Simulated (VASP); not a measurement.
# ZnAg3Sb (Pm-3m) in VASP: a series of runs

The runs below take ZnAg3Sb through relaxation of the atoms, single point, with SCAN+D3, PBE+D2.

All numbers are computed with VASP 6.6.1; they aren't measurements. Logs are shortened: lines on timing, memory, paths and dates and some standing lists are left out, and cuts for length are marked.

**1. Starting point**

The structure is cubic, space group Pm-3m (No. 221). The conventional cell has a = 4.754 Å, b = 4.754 Å, c = 4.754 Å, α = 90.00°, β = 90.00°, γ = 90.00°. Zn (site symmetry m-3m) has 6 Ag at 2.38 Å as nearest neighbours. Ag (site symmetry 4/mmm) has 2 Zn at 2.38 Å as nearest neighbours. Around Sb (site symmetry m-3m) lie 12 Ag at 3.36 Å.

The cell was built by a generator and needn't be a form met in nature.

**2. Relaxation of the atoms, SCAN+D3**

File INCAR:

```
PREC = Accurate
ENCUT = 520
EDIFF = 1E-6
ISMEAR = 0
SIGMA = 0.1
LREAL = F
LASPH = T
NELM = 60
ALGO = Normal
ISIF = 2
LWAVE = F
LCHARG = F
METAGGA = SCAN
LMIXTAU = T
IVDW = 11
IBRION = 2
NSW = 60
EDIFFG = -0.01
```

File KPOINTS:

```
regular mesh
0
Gamma
  6 6 6
```

File POSCAR:

```
ZnAg3Sb
1.0
    4.7544963600      0.0000000000      0.0000000000
    0.0000000000      4.7544963600      0.0000000000
    0.0000000000      0.0000000000      4.7544963600
Zn Ag Sb
1 3 1
Selective dynamics
Direct
    0.5000000000      0.5000000000      0.5000000000  F F F
    0.0000000000      0.5000000000      0.5000000000  T T T
    0.5000000000      0.0000000000      0.5000000000  T T T
    0.5000000000      0.5000000000      0.0000000000  T T T
    0.0000000000      0.0000000000      0.0000000000  T T T
```

Potentials or basis: VASP PAW PBE potentials, release 64 (Zn, Ag, Sb).

The run is started by

```sh
$ cat potpaw_PBE.64/Zn/POTCAR potpaw_PBE.64/Ag/POTCAR potpaw_PBE.64/Sb/POTCAR > POTCAR
$ mpirun -np 1 vasp_std > vasp.out
```

OUTCAR:

```text
PREC = Accurate
   ENCUT = 520
   EDIFF = 1E-6
   ISMEAR = 0
   LREAL = F
   LASPH = T
   NELM = 60
   ISIF = 2
   METAGGA = SCAN
   IVDW = 11
   IBRION = 2
   NSW = 60
   EDIFFG = -0.01
 IVDW          = 11

 ion  position               nearest neighbor table
   1  0.500  0.500  0.500-   2 2.38   3 2.38   4 2.38   4 2.38   3 2.38   2 2.38
   2  0.000  0.500  0.500-   1 2.38   1 2.38   4 3.36   5 3.36   4 3.36   5 3.36   3 3.36   5 3.36
                             5 3.36   3 3.36   3 3.36   4 3.36   4 3.36   3 3.36
   3  0.500  0.000  0.500-   1 2.38   1 2.38   4 3.36   5 3.36   4 3.36   5 3.36   2 3.36   2 3.36
                             4 3.36   4 3.36   2 3.36   5 3.36   5 3.36   2 3.36
   4  0.500  0.500  0.000-   1 2.38   1 2.38   3 3.36   5 3.36   2 3.36   2 3.36   3 3.36   3 3.36
                             5 3.36   3 3.36   2 3.36   5 3.36   2 3.36   5 3.36
   5  0.000  0.000  0.000-   2 3.36   3 3.36   4 3.36   2 3.36   3 3.36   2 3.36   4 3.36   2 3.36
                             3 3.36   4 3.36   3 3.36   4 3.36

  LATTYP: Found a simple cubic cell.
 ALAT       =     4.7544963600

  Lattice vectors:

 A1 = (   4.7544963600,   0.0000000000,   0.0000000000)
 A2 = (   0.0000000000,   4.7544963600,   0.0000000000)
 A3 = (   0.0000000000,   0.0000000000,   4.7544963600)

Analysis of symmetry for initial positions (statically):
=====================================================================
 Subroutine PRICEL returns:
 Original cell was already a primitive cell.

 Routine SETGRP: Setting up the symmetry group for a
 simple cubic supercell.

 Subroutine GETGRP returns: Found 48 space group operations
 (whereof 48 operations were pure point group operations)
 out of a pool of 48 trial point group operations.

The static configuration has the point symmetry O_h .

Analysis of symmetry for dynamics (positions and initial velocities):
=====================================================================
 Subroutine PRICEL returns:
 Original cell was already a primitive cell.

 Routine SETGRP: Setting up the symmetry group for a
 simple cubic supercell.

 Subroutine GETGRP returns: Found 48 space group operations
 (whereof 48 operations were pure point group operations)
 out of a pool of 48 trial point group operations.

The dynamic configuration has the point symmetry O_h .

Analysis of constrained symmetry for selective dynamics:
=====================================================================
 Subroutine PRICEL returns:
 Original cell was already a primitive cell.

 Routine SETGRP: Setting up the symmetry group for a
 simple cubic supercell.

 Subroutine GETGRP returns: Found 48 space group operations
 (whereof 48 operations were pure point group operations)
 out of a pool of 48 trial point group operations.

The constrained configuration has the point symmetry O_h .

 Subroutine INISYM returns: Found 48 space group operations
 (whereof 48 operations are pure point group operations),
 and found     1 'primitive' translations

----------------------------------------------------------------------------------------

                                     Primitive cell

  volume of cell :     107.4765

  direct lattice vectors                    reciprocal lattice vectors
     4.754496360  0.000000000  0.000000000     0.210327220  0.000000000  0.000000000
     0.000000000  4.754496360  0.000000000     0.000000000  0.210327220  0.000000000
     0.000000000  0.000000000  4.754496360     0.000000000  0.000000000  0.210327220

  length of vectors
     4.754496360  4.754496360  4.754496360     0.210327220  0.210327220  0.210327220

  position of ions in fractional coordinates (direct lattice)
     0.500000000  0.500000000  0.500000000
     0.000000000  0.500000000  0.500000000
     0.500000000  0.000000000  0.500000000
     0.500000000  0.500000000  0.000000000
     0.000000000  0.000000000  0.000000000

  ion indices of the primitive-cell ions
   primitive index   ion index
                 1           1
                 2           2
                 3           3
                 4           4
                 5           5

----------------------------------------------------------------------------------------

 KPOINTS: regular mesh

Automatic generation of k-mesh.
 Grid dimensions read from file:
 generate k-points for:    6    6    6

 Generating k-lattice:

  Cartesian coordinates                     Fractional coordinates (reciprocal lattice)
     0.035054537  0.000000000  0.000000000     0.166666667  0.000000000  0.000000000
     0.000000000  0.035054537  0.000000000     0.000000000  0.166666667  0.000000000
     0.000000000  0.000000000  0.035054537     0.000000000  0.000000000  0.166666667

  Length of vectors
     0.035054537  0.035054537  0.035054537

  Shift w.r.t. Gamma in fractional coordinates (k-lattice)
     0.000000000  0.000000000  0.000000000

 Subroutine IBZKPT returns following result:
 ===========================================

 Found     20 irreducible k-points:

 Following reciprocal coordinates:
            Coordinates               Weight
  0.000000  0.000000  0.000000      1.000000
  0.166667  0.000000  0.000000      6.000000
  0.333333  0.000000  0.000000      6.000000
  0.500000  0.000000  0.000000      3.000000
  0.166667  0.166667  0.000000     12.000000
  0.333333  0.166667  0.000000     24.000000
[... 12 lines left out ...]
  0.500000  0.500000  0.333333      6.000000
  0.500000  0.500000  0.500000      1.000000
   k-points           NKPTS =     20   k-points in BZ     NKDIM =     20   number of bands    NBANDS=     30
   number of dos      NEDOS =    301   number of ions     NIONS =      5
   total plane-waves  NPLWV =  46656
   dimension x,y,z NGX =    36 NGY =   36 NGZ =   36
   dimension x,y,z NGXF=    72 NGYF=   72 NGZF=   72
   ions per type =               1   3   1
   NGX,Y,Z   is equivalent  to a cutoff of  12.59, 12.59, 12.59 a.u.
   NGXF,Y,Z  is equivalent  to a cutoff of  25.18, 25.18, 25.18 a.u.
 SYSTEM =  unknown system
   PREC   = accura    normal or accurate (medium, high low for compatibility)
   ISTART =      0    job   : 0-new  1-cont  2-samecut
   ICHARG =      2    charge: 1-file 2-atom 10-const
   ISPIN  =      1    spin polarized calculation?
   LNONCOLLINEAR =      F non collinear calculations
   LSORBIT =      F    spin-orbit coupling
   LASPH  =      T    aspherical Exc in radial PAW
   ENCUT  =  520.0 eV  38.22 Ry    6.18 a.u.   8.84  8.84  8.84*2*pi/ulx,y,z
   NELM   =     60;   NELMIN=  2; NELMDL= -5     # of ELM steps
   EDIFF  = 0.1E-05   stopping-criterion for ELM
   LREAL  =      F    real-space projection
   EDIFFG = -.1E-01   stopping-criterion for IOM
   NSW    =     60    number of steps for IOM
   IBRION =      2    ionic relax: 0-MD 1-quasi-New 2-CG
   NFREE  =      1    steps in history (QN), initial steepest desc. (CG)
   ISIF   =      2    stress and relaxation
   ISYM   =      2    0-nonsym 1-usesym 2-fastsym
   POTIM  = 0.5000    time-step for ionic-motion
   TEBEG  =    0.0;   TEEND  =   0.0 temperature during run
   PSTRESS=    0.0 pullay stress
   NELECT =      50.0000    total number of electrons
   NUPDOWN=      -1.0000    fix difference up-down
   EMIN   =  10.00;   EMAX   =-10.00  energy-range for DOS
   EFERMI =   0.00;   METHOD = LEGACY
   ISMEAR =     0;   SIGMA  =   0.10  broadening in eV -4-tet -1-fermi 0-gaus
   EFERMI_NEDOS =   21; number of points for ismear=-14 and -15
   IALGO  =     38    algorithm
   IMIX   =      4    mixing-type and parameters
     AMIX     =   0.40;   BMIX     =  1.00
     AMIX_MAG =   1.60;   BMIX_MAG =  1.00
  volume/ion in A,a.u.               =      21.50       145.06
  Fermi-wavevector in a.u.,A,eV,Ry     =   1.268509  2.397135 21.893349  1.609116
  Thomas-Fermi vector in A             =   2.401600
   LORBIT       =      0    0 simple, 1 ext, 2 COOP (PROOUT), +10 PAW based schemes
   METAGGA = SCAN    functional components
   LHFCALC =     F    Hartree Fock is set to
   AEXX    =    0.0000 exact exchange contribution
   IVDW    =    11    specifies the selected vdW correction
   LEPSILON=     F    determine dielectric tensor
   LRPA    =     F    only Hartree local field effects (RPA)
 conjugate gradient relaxation of ions
 non-spin polarized calculation
 Gauss-broadening in eV      SIGMA  =   0.10
  energy-cutoff  :      520.00
  volume of cell :      107.48
 maximum number of plane-waves:      2945
 NGX is ok and might be reduce to    36
   NGX = 17   NGY = 17   NGZ = 17

 number of electron      50.0000037 magnetization

 Free energy of the ion-electron system (eV)
  ---------------------------------------------------
  ext. energy  EPLUGINS =         0.00000000
  ---------------------------------------------------
  free energy    TOTEN  =      -142.44259197 eV

  energy without entropy =     -142.43198419  energy(sigma->0) =     -142.43728808

 E-fermi :   5.9657     XC(G=0): -11.4323

 val. band max:        5.9570525216   @ k =   0.5000   0.1667   0.0000
 cond. band min:       5.9714575266   @ k =   0.3333   0.3333   0.0000
 fundamental gap:      0.0144050051
 Fermi energy:         5.9657055711

 k-point     1 :       0.0000    0.0000    0.0000
  band No.  band energies     occupation
      1      -4.3761      2.00000
      2      -2.8556      2.00000
      3      -2.8556      2.00000
      4      -2.4825      2.00000
      5      -2.4825      2.00000
      6      -2.4825      2.00000
[... 22 lines left out ...]
     29       8.2104      0.00000
     30       8.2104      0.00000

 k-point     2 :       0.1667    0.0000    0.0000
  band No.  band energies     occupation
      1      -4.2418      2.00000
      2      -2.8540      2.00000
      3      -2.7919      2.00000
      4      -2.4795      2.00000
      5      -2.4425      2.00000
      6      -2.4425      2.00000
[... 586 lines left out ...]
 k-point    20 :       0.5000    0.5000    0.5000
  band No.  band energies     occupation
      1      -3.4077      2.00000
      2      -2.1826      2.00000
      3      -2.1826      2.00000
      4      -2.1372      2.00000
      5      -2.1372      2.00000
      6      -2.1372      2.00000
[... 22 lines left out ...]
     29      13.4417      0.00000
     30      13.4417      0.00000

------------------------ aborting loop because EDIFF is reached ----------------------------------------

 Edisp (eV)   -0.64826

 E6    (eV) :    -0.6483

 E8    (eV) :     0.0000

  FORCE on cell =-STRESS in cart. coord.  units (eV):
  Direction    XX          YY          ZZ          XY          YZ          ZX
  --------------------------------------------------------------------------------------
  -------------------------------------------------------------------------------------
  Total      -0.38071    -0.38071    -0.38071     0.00000     0.00000    -0.00000
  in kB      -5.67528    -5.67528    -5.67528     0.00000     0.00000    -0.00000
  external pressure =       -5.68 kB  Pullay stress =        0.00 kB

 VOLUME and BASIS-vectors are now :
 -----------------------------------------------------------------------------
  energy-cutoff  :      520.00
  volume of cell :      107.48
      direct lattice vectors                 reciprocal lattice vectors
     4.754496360  0.000000000  0.000000000     0.210327220  0.000000000  0.000000000
     0.000000000  4.754496360  0.000000000     0.000000000  0.210327220  0.000000000
     0.000000000  0.000000000  4.754496360     0.000000000  0.000000000  0.210327220

 POSITION                                       TOTAL-FORCE (eV/Angst)
 -----------------------------------------------------------------------------------
      2.37725      2.37725      2.37725         0.000000      0.000000      0.000000
      0.00000      2.37725      2.37725         0.000000      0.000000      0.000000
      2.37725      0.00000      2.37725         0.000000      0.000000      0.000000
      2.37725      2.37725      0.00000         0.000000      0.000000      0.000000
      0.00000      0.00000      0.00000         0.000000      0.000000      0.000000
 -----------------------------------------------------------------------------------
    total drift:                                0.000000      0.000000      0.000000

  FREE ENERGIE OF THE ION-ELECTRON SYSTEM (eV)
  ---------------------------------------------------
  free  energy   TOTEN  =      -143.0908504149 eV

  energy  without entropy=     -143.0802426282  energy(sigma->0) =     -143.08554652

 reached required accuracy - stopping structural energy minimisation
```

Run time: 10 min. Hardware: 1 thread of AMD EPYC 7R43 (Zen 3), shared host; peak memory 0.22 GiB.

Results:

```
Free energy                : -143.0909 eV
Pressure after relaxing    : -0.6 GPa
Band gap on the k mesh     : none (metal or under the smearing width)
Dispersion energy per atom : -0.130 eV
```

Final structure:
```yaml
crystal:
  lattice:
    - [4.75450, 0.00000, 0.00000]
    - [0.00000, 4.75450, 0.00000]
    - [0.00000, 0.00000, 4.75450]
  atoms:
    - { symbol: Zn, position: [0.50000, 0.50000, 0.50000] }
    - { symbol: Ag, position: [0.00000, 0.50000, 0.50000] }
    - { symbol: Ag, position: [0.50000, 0.00000, 0.50000] }
    - { symbol: Ag, position: [0.50000, 0.50000, 0.00000] }
    - { symbol: Sb, position: [0.00000, 0.00000, 0.00000] }
```

Caveat: the relaxation stopped at its first step, so nothing moved; the PAW data sets were made with another functional, which shifts forces and pressure a little; pairwise dispersion overbinds metals, which lowers pressure and volume.

**3. Single point, PBE+D2, spin-orbit coupling, no magnetisation (cell strained at random at fixed volume)**

File INCAR:

```
SYSTEM = ZnAg3Sb
PREC     = Accurate       ! precision mode
ENCUT    = 500            ! plane-wave cutoff, eV
EDIFF    = 1E-7           ! SCF threshold, eV
ISMEAR   = -1             ! smearing method
SIGMA    = 0.05           ! smearing width, eV
LREAL    = .False.        ! projectors in reciprocal space
LASPH    = .True.         ! aspherical terms in the spheres
NELM     = 100            ! most SCF steps
ALGO     = Normal         ! electronic algorithm
ISIF     = 2              ! what is computed and relaxed
LWAVE    = .False.        ! write WAVECAR
LCHARG   = .False.        ! write CHGCAR
LNONCOLLINEAR= .True.         ! non-collinear magnetism
MAGMOM   = 0 0 0 0 0 0 0 0 0 0 0 0 0 0 0 ! initial moments
LORBIT   = 11             ! projections on sites
LSORBIT  = .True.         ! spin-orbit coupling
GGA_COMPAT= .False.      
LMAXMIX  = 4              ! l up to which the mixer works
GGA      = PE             ! functional
IVDW     = 1              ! dispersion correction
```

File KPOINTS:

```
regular mesh
0
Gamma
  5 5 5
  0 0 0
```

File POSCAR:

```
ZnAg3Sb
1.0
    4.7263100000      0.0359820000     -0.0300640000
    0.0359820000      4.7670980000      0.0842720000
   -0.0300640000      0.0842720000      4.7721710000
Zn Ag Sb
1 3 1
Direct
    0.5000000000      0.5000000000      0.5000000000
    0.0000000000      0.5000000000      0.5000000000
    0.5000000000      0.0000000000      0.5000000000
    0.5000000000      0.5000000000      0.0000000000
    0.0000000000      0.0000000000      0.0000000000
```

Potentials or basis: VASP PAW PBE potentials, release 64 (Zn, Ag, Sb).

The run is started by

```sh
$ cat potpaw_PBE.64/Zn/POTCAR potpaw_PBE.64/Ag/POTCAR potpaw_PBE.64/Sb/POTCAR > POTCAR
$ mpirun -np 1 vasp_ncl > vasp.out
```

It took 18 min on 1 thread of AMD EPYC 7R43 (Zen 3), shared host; peak memory 0.72 GiB.

The run converged. Its results:

| Quantity | Value |
| --- | --- |
| Free energy | -14.1496 eV |
| Pressure | 3.7 GPa |
| Valence electrons inside the program's atomic spheres | Zn 11.07; Ag 9.87, 9.85; Sb 2.28 |
| Dispersion energy per atom | -0.566 eV |

Stress tensor (GPa, compression positive):
```
 4.62  0.06 -0.06
 0.06  3.33  0.09
-0.06  0.09  3.17
```

**4. For comparison**

An earlier run on the cell as given: functional PBE; potentials or basis VASP PAW PBE potentials, release 64 (Zn, Ag, Sb); cutoff 520 eV; k mesh 6 × 6 × 6; occupations fermi-dirac, width 0.05 eV; no spin polarisation.

* Pressure: 4.2 GPa
* Band gap on the k mesh: none (metal or under the smearing width)

**5. The runs side by side**

```tsv
task	level	spin	cell	k mesh	cutoff (eV)	smearing	atoms held fixed (from 0)	gap on the mesh (eV)	pressure (GPa)
relaxation of the atoms	SCAN+D3	off	atoms relaxed	6 × 6 × 6	520	gaussian 0.1 eV	[0]	none	-0.6
single point	PBE+D2	SOC, no magnetisation	cell strained at random at fixed volume	5 × 5 × 5	500	fermi-dirac 0.05 eV	-	-	3.7
single point	PBE	off	as given	6 × 6 × 6	520	fermi-dirac 0.05 eV	-	none	4.2
```

Alike in all rows: potentials or basis VASP PAW PBE potentials, release 64 (Zn, Ag, Sb).

Caveats: the relaxation stopped at its first step, so nothing moved (some runs); the PAW data sets were made with another functional, which shifts forces and pressure a little (some runs); pairwise dispersion overbinds metals, which lowers pressure and volume (some runs).

Total energies depend on the potentials used, so only differences within one code and one set of settings carry meaning.
